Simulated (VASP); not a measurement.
Level of theory: PBEsol GGA, VASP's PBE PAW potentials (set 64) (plane waves; VASP). Each cell was relaxed at this level, without spin-orbit coupling.

Question: Which of these comes out without a gap?
A. PdIn, Pm-3m (221)
B. HfS2, P-3m1 (164)
C. AlAs, F-43m (216)
D. CaO, Fm-3m (225)

Answer: A, PdIn, Pm-3m (221). The others have gaps of 3.53 eV (CaO, Fm-3m (225)), 1.34 eV (AlAs, F-43m (216)), 0.94 eV (HfS2, P-3m1 (164)).
